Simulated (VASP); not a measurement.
CmF3, 4 atoms in the cell. It takes space group Fm-3m (No. 225, cubic). Conventional cell: a = 5.830 Å, b = 5.830 Å, c = 5.830 Å, α = 90.00°, β = 90.00°, γ = 90.00°. Around Cm (site symmetry m-3m) lie 8 F at 2.52 Å. F (site symmetry m-3m) has 8 F at 2.52 Å as nearest neighbours. F (site symmetry -43m) has 4 Cm at 2.52 Å and 4 F at 2.52 Å as nearest neighbours. The cell comes from a database or a generator and needn't be the stable form of this composition.

| Property | Result |
| --- | --- |
| Program | VASP 6.6.1 |
| Task | single point |
| Functional | PBE |
| Potentials or basis | VASP PAW PBE potentials, release 64 (Cm, F) |
| Cutoff | 520 eV |
| k mesh | 6 × 6 × 6 |
| Occupations | gaussian, width 0.05 eV |
| Spin | collinear spin, typed start |
| Starting moments | [7.0, 0.0, 0.0, 0.0] μB |
| Dipole correction | no |
| Further INCAR settings | ALGO = Fast; EDIFF = 1e-06; NBANDS = 32 |

Potentials or basis: VASP PAW PBE potentials, release 64 (Cm, F).

Command:

```bash
$ cat potpaw_PBE.64/Cm/POTCAR potpaw_PBE.64/F/POTCAR > POTCAR
$ mpirun -np 1 vasp_std > vasp.out
```

Hardware: 1 thread of Intel(R) Xeon(R) Platinum 8559C (Emerald Rapids) (shared host).

Q: How long does it take, and how much memory?

A: Run time: 61 s on 1 thread of Intel(R) Xeon(R) Platinum 8559C (Emerald Rapids), on a shared host, peak memory 0.24 GiB. Counts: scf iterations 20, k points 16.
